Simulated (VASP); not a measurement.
Calculation: PBE GGA, VASP's PBE PAW potentials (set 64) (plane waves; VASP).

The input files of a VASP run:

### KPOINTS
```
K-points
0
G
  8 8 8
```

### POSCAR
```
GaP
1.0
  0.0000000000   2.7504981288   2.7504981288
  2.7504981288   0.0000000000   2.7504981288
  2.7504981288   2.7504981288   0.0000000000
Ga P
1 1
Cart
  0.0000000000   0.0000000000   0.0000000000
  1.3752490644   1.3752490644   1.3752490644
```

**INCAR**
```
SYSTEM = GaP
PREC = Accurate
ENCUT = 400
EDIFF = 1E-8
NELM = 100
ALGO = Normal
LREAL = .FALSE.
LASPH = .TRUE.
ISMEAR = 0
SIGMA = 0.05
GGA = PE
LMAXMIX = 4
LWAVE = .FALSE.
LCHARG = .FALSE.
IBRION = 1
ISIF = 2
NSW = 30
EDIFFG = -0.001
```

POTCAR, in this order: Ga_d P (PBE.64 set). Program: vasp_std.

**Question.** What will the output report for the number of irreducible k-points (NKPTS), largest plane-wave count, number of space-group operations, FFT grid (NGX, NGY, NGZ)?

**Answer.** 
- number of irreducible k-points (NKPTS): 29
- largest plane-wave count: 775
- number of space-group operations: 24
- FFT grid (NGX, NGY, NGZ): 28 × 28 × 28

The compound is GaP in the zinc blende structure. It was relaxed first. The start is the result of an earlier pass.
